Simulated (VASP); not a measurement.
LaSb (rocksalt): a PBE relaxation of cell and atoms in VASP

INCAR

```
EDIFF = 1E-7
ENCUT = 600
ISIF = 3
NELM = 120
SIGMA = 0.02
LWAVE = .FALSE.
IBRION = 2
PREC = Accurate
LASPH = .TRUE.
NSW = 40
NBANDS = 15
LCHARG = .FALSE.
GGA = PE
ISMEAR = -1
LREAL = .FALSE.
EDIFFG = -5E-3
```

KPOINTS

```
KPOINTS created by Atomic Simulation Environment
0
Gamma
6 6 6
0 0 0
```

POSCAR

```
La Sb
 1.0000000000000000
     0.0000000000000000    3.6107149999999999    3.6107149999999999
     3.6107149999999999    0.0000000000000000    3.6107149999999999
     3.6107149999999999    3.6107149999999999    0.0000000000000000
 La  Sb
   1   1
Cartesian
  0.0000000000000000  0.0000000000000000  0.0000000000000000
  3.6107149999999999  3.6107149999999999  3.6107149999999999
```

VASP ran with the recommended PBE PAW datasets (16 valence electrons in the cell).

Command

```
mpirun -np 1 vasp_std
```

OSZICAR

```
N       E                     dE             d eps       ncg     rms          rms(c)
DAV:   1     0.141022565166E+03    0.14102E+03   -0.60635E+03   480   0.143E+03
DAV:   2     0.361624479156E+01   -0.13741E+03   -0.12554E+03   660   0.193E+02
DAV:   3    -0.109068323631E+02   -0.14523E+02   -0.14238E+02   671   0.106E+02
DAV:   4    -0.116048692803E+02   -0.69804E+00   -0.69630E+00   903   0.183E+01
DAV:   5    -0.116205162574E+02   -0.15647E-01   -0.15640E-01   551   0.272E+00    0.345E+00
DAV:   6    -0.115608502191E+02    0.59666E-01   -0.19512E-01   766   0.231E+00    0.221E+00
DAV:   7    -0.115710333514E+02   -0.10183E-01   -0.12514E-01   709   0.241E+00    0.738E-01
DAV:   8    -0.115762163329E+02   -0.51830E-02   -0.14464E-02   906   0.110E+00    0.160E-01
DAV:   9    -0.115760141197E+02    0.20221E-03   -0.10680E-03   771   0.228E-01    0.617E-02
DAV:  10    -0.115760238986E+02   -0.97788E-05   -0.10616E-04   891   0.108E-01    0.115E-02
DAV:  11    -0.115760254376E+02   -0.15391E-05   -0.92579E-06   798   0.289E-02    0.348E-03
DAV:  12    -0.115760251781E+02    0.25946E-06   -0.86275E-07   864   0.652E-03    0.127E-03
DAV:  13    -0.115760250703E+02    0.10782E-06   -0.28174E-07   760   0.470E-03    0.305E-04
DAV:  14    -0.115760250727E+02   -0.23992E-08   -0.98760E-09   296   0.133E-03
   1 F= -.11576025E+02 E0= -.11576000E+02  d E =-.115760E+02
```

From OUTCAR

```
k-points           NKPTS =     16   k-points in BZ     NKDIM =     16   number of bands    NBANDS=     15

   NELECT =      16.0000    total number of electrons

   dimension x,y,z NGX =    40 NGY =   40 NGZ =   40
   dimension x,y,z NGXF=    80 NGYF=   80 NGZF=   80

  energy-cutoff  :      600.00
  volume of cell :       70.20
      direct lattice vectors                 reciprocal lattice vectors
     0.000000000  3.274200677  3.274200677    -0.152709027  0.152709027  0.152709027
     3.274200677  0.000000000  3.274200677     0.152709027 -0.152709027  0.152709027
     3.274200677  3.274200677  0.000000000     0.152709027  0.152709027 -0.152709027

 k-points in reciprocal lattice and weights: KPOINTS created by Atomic Simulation Env
   0.00000000  0.00000000  0.00000000       0.005
   0.16666667  0.00000000  0.00000000       0.037
   0.33333333  0.00000000  0.00000000       0.037
   0.50000000  0.00000000  0.00000000       0.019
   0.16666667  0.16666667  0.00000000       0.028
   0.33333333  0.16666667  0.00000000       0.111
   0.50000000  0.16666667  0.00000000       0.111
  -0.33333333  0.16666667  0.00000000       0.111
   ...

 E-fermi :   6.3966

 k-point     1 :       0.0000    0.0000    0.0000
  band No.  band energies     occupation
      1     -26.1727      2.00000
      2      -9.7821      2.00000
      3      -9.7821      2.00000
      4      -9.7821      2.00000
      5      -2.4016      2.00000
      6       6.6534      0.00001
      7       6.6534      0.00001
      8       6.6534      0.00001
      9       7.7364      0.00000
     10       7.7364      0.00000
     11       7.7364      0.00000
     12       8.3534      0.00000
     13       8.3902      0.00000
     14       8.3902      0.00000
     15       8.7042      0.00000

 k-point     2 :       0.1667    0.0000    0.0000
  band No.  band energies     occupation
      1     -26.1688      2.00000
      2      -9.8615      2.00000
      3      -9.7852      2.00000
      4      -9.7852      2.00000
      5      -2.1329      2.00000
      6       5.4744      2.00000
      7       5.9473      2.00000
      8       5.9473      2.00000
      9       7.7988      0.00000
     10       8.0048      0.00000
     11       8.0048      0.00000
     12       8.5379      0.00000
     13       8.5575      0.00000
     14       8.5575      0.00000
     15       8.7069      0.00000

 k-point     3 :       0.3333    0.0000    0.0000
  band No.  band energies     occupation
      1     -26.1609      2.00000
      2     -10.0119      2.00000
      3      -9.7915      2.00000
      4      -9.7915      2.00000
      5      -1.5290      2.00000
      6       3.9590      2.00000
      7       5.1533      2.00000
      8       5.1533      2.00000
      9       8.0147      0.00000
     10       8.3668      0.00000
     11       8.3668      0.00000
     12       8.6118      0.00000
     13       8.6118      0.00000
     14       8.6532      0.00000
     15       8.7121      0.00000

 k-point     4 :       0.5000    0.0000    0.0000
  band No.  band energies     occupation
      1     -26.1570      2.00000
      2     -10.0835      2.00000
      3      -9.7947      2.00000
      4      -9.7947      2.00000
      5      -1.1692      2.00000
      6       3.2978      2.00000
      7       4.8638      2.00000
      8       4.8638      2.00000
      9       8.2401      0.00000
     10       8.4497      0.00000
     11       8.4497      0.00000
     12       8.6233      0.00000
     13       8.6233      0.00000
     14       8.6771      0.00000
     15       8.7148      0.00000

 k-point     5 :       0.1667    0.1667    0.0000
  band No.  band energies     occupation
      1     -26.1674      2.00000
      2      -9.8501      2.00000
      3      -9.8038      2.00000
      4      -9.8038      2.00000
      5      -2.0894      2.00000
      6       4.9794      2.00000
      7       6.2649      1.99724
      8       6.2649      1.99724
      9       7.1855      0.00000
     10       8.2940      0.00000
     11       8.2940      0.00000
     12       8.4442      0.00000
     13       8.5422      0.00000
     14       8.5582      0.00000
     15       8.7789      0.00000

 k-point     6 :       0.3333    0.1667    0.0000
  band No.  band energies     occupation
      1     -26.1608      2.00000
      2      -9.9579      2.00000
      3      -9.8179      2.00000
      4      -9.8133      2.00000
      5      -1.7161      2.00000
      6       4.2432      2.00000
      7       5.4430      2.00000
      8       5.7036      2.00000
      9       7.3878      0.00000
     10       8.4204      0.00000
     11       8.4507      0.00000
     12       8.5527      0.00000
     13       8.5885      0.00000
     14       8.6340      0.00000
     15       8.7335      0.00000

 k-point     7 :       0.5000    0.1667    0.0000
  band No.  band energies     occupation
      1     -26.1555      2.00000
      2     -10.0434      2.00000
      3      -9.8351      2.00000
      4      -9.8136      2.00000
      5      -1.3503      2.00000
      6       3.7269      2.00000
      7       4.9336      2.00000
      8       5.1206      2.00000
      9       7.9944      0.00000
     10       8.4284      0.00000
     11       8.4653      0.00000
     12       8.5975      0.00000
     13       8.6055      0.00000
     14       8.6689      0.00000
     15       8.7056      0.00000

 k-point     8 :      -0.3333    0.1667    0.0000
  band No.  band energies     occupation
      1     -26.1569      2.00000
      2     -10.0237      2.00000
      3      -9.8499      2.00000
      4      -9.7952      2.00000
      5      -1.3887      2.00000
      6       3.7528      2.00000
      7       4.9670      2.00000
      8       5.1499      2.00000
      9       8.1866      0.00000
     10       8.3566      0.00000
     11       8.4235      0.00000
     12       8.5742      0.00000
     13       8.6232      0.00000
     14       8.6636      0.00000
     15       8.6964      0.00000

 k-point     9 :      -0.1667    0.1667    0.0000
  band No.  band energies     occupation
      1     -26.1635      2.00000
      2      -9.9310      2.00000
      3      -9.8283      2.00000
      4      -9.7809      2.00000
      5      -1.7985      2.00000
      6       4.5069      2.00000
      7       5.2985      2.00000
      8       5.7074      2.00000
      9       7.9901      0.00000
     10       8.0799      0.00000
     11       8.4187      0.00000
     12       8.5139      0.00000
     13       8.6161      0.00000
     14       8.6178      0.00000
     15       8.7049      0.00000

 k-point    10 :       0.3333    0.3333    0.0000
  band No.  band energies     occupation
      1     -26.1567      2.00000
      2      -9.9584      2.00000
      3      -9.8476      2.00000
      4      -9.8476      2.00000
      5      -1.7862      2.00000
      6       4.3724      2.00000
      7       6.1064      2.00000
      8       6.1064      2.00000
      9       6.5118      0.00628
     10       8.4962      0.00000
     11       8.5389      0.00000
     12       8.5389      0.00000
     13       8.5438      0.00000
     14       8.6427      0.00000
     15       8.9455      0.00000

 k-point    11 :       0.5000    0.3333    0.0000
  band No.  band energies     occupation
      1     -26.1527      2.00000
      2      -9.9877      2.00000
      3      -9.8869      2.00000
      4      -9.8512      2.00000
      5      -1.6830      2.00000
      6       4.6263      2.00000
      7       5.2850      2.00000
      8       5.7452      2.00000
      9       7.0765      0.00000
     10       8.4937      0.00000
     11       8.5150      0.00000
     12       8.5711      0.00000
     13       8.5812      0.00000
     14       8.6613      0.00000
     15       8.7652      0.00000

 k-point    12 :      -0.3333    0.3333    0.0000
  band No.  band energies     occupation
      1     -26.1527      2.00000
      2      -9.9720      2.00000
      3      -9.9378      2.00000
      4      -9.8251      2.00000
      5      -1.4765      2.00000
      6       4.2016      2.00000
      7       5.0146      2.00000
      8       5.2091      2.00000
      9       7.9460      0.00000
     10       8.4241      0.00000
     11       8.4338      0.00000
     12       8.5570      0.00000
     13       8.6066      0.00000
     14       8.6651      0.00000
     15       8.6978      0.00000

 k-point    13 :       0.5000    0.5000    0.0000
  band No.  band energies     occupation
      1     -26.1512      2.00000
      2     -10.0005      2.00000
      3      -9.8698      2.00000
      4      -9.8698      2.00000
      5      -1.8386      2.00000
      6       4.9322      2.00000
      7       6.1578      1.99999
      8       6.1578      1.99999
      9       6.2527      1.99850
     10       8.5099      0.00000
     11       8.5374      0.00000
     12       8.5815      0.00000
     13       8.5815      0.00000
     14       8.6632      0.00000
     15       9.0419      0.00000

 ...

  Total        0.0095001      0.0095001      0.0095001      0.0000000     -0.0000000      0.0000000
  in kB        0.2168165      0.2168165      0.2168165      0.0000000     -0.0000000      0.0000000
  external PRESSURE =       0.2168165 kB  Pullay stress =       0.0000000 kB

 POSITION                                       TOTAL-FORCE (eV/Angst)
 -----------------------------------------------------------------------------------
      0.00000      0.00000      0.00000         0.000000      0.000000      0.000000
      3.27420      3.27420      3.27420        -0.000000     -0.000000     -0.000000
 -----------------------------------------------------------------------------------
    total drift:                                0.000000     -0.000000     -0.000000

  FREE ENERGIE OF THE ION-ELECTRON SYSTEM (eV)
  ---------------------------------------------------
  free  energy   TOTEN  =       -11.5760250727 eV

  energy  without entropy=      -11.5759746697  energy(sigma->0) =      -11.57599987
```

CONTCAR

```
La Sb
   1.00000000000000
     0.0000000000000000    3.2742006770363252    3.2742006770363252
     3.2742006770363252    0.0000000000000000    3.2742006770363252
     3.2742006770363252    3.2742006770363252    0.0000000000000000
  La              Sb
     1     1
Direct
     0.0000000000000000    0.0000000000000000    0.0000000000000000
     0.5000000000000000    0.5000000000000000    0.5000000000000000

  0.00000000E+00  0.00000000E+00  0.00000000E+00
  0.00000000E+00  0.00000000E+00  0.00000000E+00
```

```
relaxed cell vector lengths : 4.630, 4.630, 4.630 Å
relaxed cell volume         : 70.20 Å³
```

The run was restarted once from its relaxed cell; OSZICAR and OUTCAR are the second run's.

The run (the restart alone) took about 47 s on one core of a shared host (Intel Xeon Platinum 8488C) and held 0.26 GiB at most.
